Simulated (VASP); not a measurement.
**Cu6Ru: relaxation of cell and atoms with PBE**

Cu6Ru:

```
Cu Ru
1.0
    -3.10753    3.10753    3.10753
     3.10753   -3.10753    3.10753
     3.10753    3.10753   -3.10753
Cu Ru
6 1
Cartesian
  1.8110 0.0000 0.0000
  4.4040 0.0000 0.0000
  0.0000 1.8110 0.0000
  0.0000 4.4040 0.0000
  0.0000 0.0000 1.8110
  0.0000 0.0000 4.4040
  0.0000 0.0000 0.0000
```

The cell was built by a generator and needn't be a form met in nature.

The cell isn't the ideal one: species swapped into the RhF6 type (Im-3m, No. 229).

```
Program                : VASP 6.6.1
Task                   : relaxation of cell and atoms
Functional             : PBE
Potentials or basis    : VASP PAW PBE potentials, release 64 (Cu, Ru_pv)
Cutoff                 : 600 eV
k mesh                 : 4 × 4 × 4
Occupations            : gaussian, width 0.1 eV
Spin                   : no spin polarisation
Dipole correction      : no
Further INCAR settings : ALGO = Normal; EDIFF = 1e-06; IBRION = 2; EDIFFG = -0.04; NSW = 90; ISIF = 3
```

```
Relaxed volume                         : 23.26 Å³/atom
Relaxed cell                           : a = 5.958 Å, b = 5.958 Å, c = 5.958 Å, α = 109.47°, β = 109.47°, γ = 109.47°
Space group after relaxing (to 0.05 Å) : Im-3m (No. 229)
Energy gained by relaxing              : 2807.1 meV/atom
Ionic steps                            : 11
Pressure after relaxing                : -0.1 GPa
Largest force after relaxing           : 0.022 eV/Å
Band gap on the k mesh                 : none (metal or under the smearing width)
```

Forces in eV/Å, atoms in the order of the input:
```
Cu   0.022  0.000  0.000
Cu  -0.022  0.000  0.000
Cu   0.000  0.022  0.000
Cu   0.000 -0.022  0.000
Cu   0.000  0.000  0.022
Cu   0.000  0.000 -0.022
Ru   0.000  0.000  0.000
```

The path:
```tsv
step	energy change (eV)	largest force (eV/Å)	pressure (GPa)	volume (Å³)
1	0.0000	19.4017	85.61	120.03
2	55.5768	81.3627	29.42	359.92
3	-9.4430	14.3718	11.27	201.87
4	-14.8101	8.7043	5.08	179.45
5	-18.9796	2.3334	6.37	146.04
6	-19.0340	1.4652	8.28	142.09
7	-19.0348	1.6607	7.81	142.95
8	-19.6439	0.2200	0.09	162.32
9	-19.6460	0.1528	0.46	160.98
10	-19.6459	0.1724	0.32	161.36
11	-19.6497	0.0215	-0.14	162.79
```

Final structure:
```
Cu Ru
1.0
    -3.43971    3.43971    3.43971
     3.43971   -3.43971    3.43971
     3.43971    3.43971   -3.43971
Cu Ru
6 1
Direct
  0.00000 0.33639 0.33639
  0.00000 0.66361 0.66361
  0.33639 0.00000 0.33639
  0.66361 0.00000 0.66361
  0.33639 0.33639 0.00000
  0.66361 0.66361 0.00000
  0.00000 0.00000 0.00000
```

Levels at points of the mesh, in eV from the Fermi level:
| k point | band 36 | band 37 | band 38 | band 39 | band 40 | band 41 | band 42 | band 43 | band 44 | band 45 |
| --- | --- | --- | --- | --- | --- | --- | --- | --- | --- | --- |
| (0.00, 0.00, 0.00) | -0.60 | 0.15 | 0.15 | 0.15 | 0.62 | 0.91 | 0.91 | 1.19 | 1.19 | 1.19 |
| (0.50, 0.00, 0.00) | -0.84 | -0.43 | -0.36 | -0.32 | -0.06 | 0.01 | 0.35 | 0.77 | 2.51 | 3.04 |
| (0.50, 0.50, 0.50) | -1.00 | -0.86 | -0.86 | -0.86 | -0.32 | -0.32 | 0.17 | 0.17 | 0.17 | 2.83 |

Run time: 7 min on 1 thread of Intel(R) Xeon(R) 6975P-C (Granite Rapids), on a shared host, peak memory 0.36 GiB.

Caveat: the volume moved by over 15 % at a fixed basis, so the end points are rough.
